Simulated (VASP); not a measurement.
VASP runs on Ni$_{3}$Si (L1_2) share one base input (PBE GGA, plane waves, VASP's PBE PAW potentials (set 64)) and change the settings named in each case.

KPOINTS:
```
Automatic mesh
0
gamma
8 8 8
```

**POSCAR**
```
Ni3Si
3.510
  1.0000000000   0.0000000000   0.0000000000
  0.0000000000   1.0000000000   0.0000000000
  0.0000000000   0.0000000000   1.0000000000
Si Ni
1 3
Cart
  0.0000000000   0.0000000000   0.0000000000
  0.0000000000   0.5000000000   0.5000000000
  0.5000000000   0.0000000000   0.5000000000
  0.5000000000   0.5000000000   0.0000000000
```

INCAR:
```
# general
SYSTEM =Ni3Si
PREC   =Accurate
ENCUT  =400
LREAL  =.FALSE.
LASPH  =.TRUE.

# electronic loop
EDIFF  =1E-6
NELM   =100
ALGO   =Normal
LMAXMIX=4

# smearing
ISMEAR =1
SIGMA  =0.1

# functional
GGA    =PE

# ions
ISIF   =2

# output
LWAVE  =.FALSE.
LCHARG =.FALSE.
```

POTCAR, in this order: Si Ni (PBE.64 set). Program: vasp_std.

| change | E (eV/atom) | P (GPa) | −TS (eV) | plane waves |
|---|---|---|---|---|
| base run | -5.9205 | -1.13 | 0.0014 | 840 |
| PREC = Low | -5.9218 | -0.76 | 0.0014 | 840 |
| PREC = Normal | -5.9205 | -1.15 | 0.0014 | 840 |
| PREC = Single | ___ | ___ | ___ | ___ |
| ADDGRID = .TRUE. | -5.9204 | -1.13 | 0.0014 | 840 |
| LASPH = .FALSE. | -5.9194 | -1.12 | 0.0015 | 840 |
| LREAL = Auto | -5.9207 | -1.14 | 0.0014 | 840 |

Problem. Complete the blanks.

Solution. 
- PREC = Single, E (eV/atom): -5.9206
- PREC = Single, P (GPa): -0.97
- PREC = Single, −TS (eV): 0.0014
- PREC = Single, plane waves: 840

The compound is Ni3Si in the L1_2 structure. The cell was not relaxed at this level. The run is not spin-polarised, so no magnetic state was tried.
